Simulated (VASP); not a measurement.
These are LDA (Ceperley-Alder, Perdew-Zunger), VASP's LDA PAW potentials (set 64) (plane waves; VASP) values and carry that method's errors.

Input for VASP

### KPOINTS
```
Automatic mesh
0
Gamma
14 14 14
0 0 0
```

### POSCAR
```
NbC
1.0
  0.0000000000   2.2027122420   2.2027122420
  2.2027122420   0.0000000000   2.2027122420
  2.2027122420   2.2027122420   0.0000000000
Nb C
1 1
Cart
  0.0000000000   0.0000000000   0.0000000000
  2.2027122420   2.2027122420   2.2027122420
```

INCAR:
```
! general
SYSTEM  = NbC
PREC    = Accurate
ENCUT   = 620
LREAL   = .False.
LASPH   = .True.

! electronic loop
EDIFF   = 1E-6
NELM    = 100
ALGO    = Normal
LMAXMIX = 4

! smearing
ISMEAR  = 1   ! Methfessel-Paxton
SIGMA   = 0.1

! ions
IBRION  = 2
NSW     = 40   ! most ionic steps
ISIF    = 3   ! ions, shape and volume
EDIFFG  = -0.02   ! ionic stop
PSTRESS = 100   ! kbar

! output
LWAVE   = .False.
LCHARG  = .False.
```

POTCAR, in this order: Nb_sv C (LDA.64 set). Program: vasp_std.

Question: Predict the energy per atom (σ→0), volume per atom, band gap (on the k-mesh).

Answer: 
The energy per atom (σ→0) comes out as -11.313 eV/atom. The band gap (on the k-mesh) is none (metal, semimetal or under 0.01 eV). The volume per atom comes out as 10.54 Å^3/atom.

File OSZICAR:
```
...
DAV:   3    -0.226227338377E+02    0.29459E-01   -0.97469E-02  4328   0.366E+00    0.361E-01
DAV:   4    -0.226245211488E+02   -0.17873E-02   -0.11662E-02  4396   0.943E-01    0.305E-01
DAV:   5    -0.226269459391E+02   -0.24248E-02   -0.37517E-03  4592   0.506E-01    0.103E-01
DAV:   6    -0.226272949360E+02   -0.34900E-03   -0.11802E-03  3460   0.300E-01    0.591E-02
DAV:   7    -0.226272452594E+02    0.49677E-04   -0.39047E-04  4596   0.214E-01    0.171E-02
DAV:   8    -0.226272412906E+02    0.39688E-05   -0.10149E-05  2896   0.402E-02    0.341E-03
DAV:   9    -0.226272419831E+02   -0.69247E-06   -0.26317E-06  3048   0.124E-02
   3 F= -.21311272E+02 E0= -.21310964E+02  d E =-.470542E-02
```

The compound is NbC in the rock salt structure. This run relaxes it under an external pressure of 10 GPa. F and E0 in the last line of OSZICAR therefore include the PV term, which the energy per atom given above leaves out. Symmetry was kept, so distortions that lower it aren't found. The electron count is odd and the run is not spin-polarised, which forces a metal.
